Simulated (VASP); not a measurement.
OSZICAR of a VASP run on CdI₂ (1T layered):

### OSZICAR
```
       N       E                     dE             d eps       ncg     rms          rms(c)
DAV:   1     0.154655274812E+03    0.15466E+03   -0.11143E+04  1598   0.123E+03
DAV:   2     0.172865107749E+01   -0.15293E+03   -0.14999E+03  1989   0.271E+02
DAV:   3    -0.657786875901E+01   -0.83065E+01   -0.82931E+01  1835   0.650E+01
DAV:   4    -0.670148262497E+01   -0.12361E+00   -0.12360E+00  2453   0.740E+00
DAV:   5    -0.670208815035E+01   -0.60553E-03   -0.60552E-03  2079   0.482E-01    0.698E+00
DAV:   6    -0.639830467400E+01    0.30378E+00   -0.73553E-01  1675   0.991E+00    0.568E+00
DAV:   7    -0.637438528949E+01    0.23919E-01   -0.22519E-01  1830   0.324E+00    0.221E+00
DAV:   8    -0.637274717924E+01    0.16381E-02   -0.31029E-02  1746   0.217E+00    0.402E-01
DAV:   9    -0.637249547486E+01    0.25170E-03   -0.28596E-03  1932   0.650E-01    0.140E-01
DAV:  10    -0.637248933607E+01    0.61388E-05   -0.29813E-04  1810   0.179E-01    0.374E-02
DAV:  11    -0.637249351675E+01   -0.41807E-05   -0.18414E-05  1995   0.394E-02    0.171E-02
DAV:  12    -0.637249385362E+01   -0.33687E-06   -0.15707E-06  2085   0.110E-02    0.964E-03
DAV:  13    -0.637249379646E+01    0.57159E-07   -0.94443E-07  1906   0.963E-03
   1 F= -.63724938E+01 E0= -.63724938E+01  d E =-.683089E-16
```

### Question
Which electronic solver shows in the log?

### Answer
It is blocked Davidson (ALGO = Normal, or the opening steps of other solvers). The INCAR had ALGO = Normal.

### Question
Can the final energy be trusted as converged?

### Answer
The calculation finished and met its thresholds. It stopped with EDIFF = 1E-7, NELM = 100 (PBEsol GGA, plane waves, VASP's PBE PAW potentials (set 64)). Without a dispersion term in the relaxation, distances and binding between the weakly bound layers, chains or molecules are unreliable, and so is what depends on them.

The compound is CdI2 in the 1T layered structure. This cell was strained or had an atom moved on purpose.
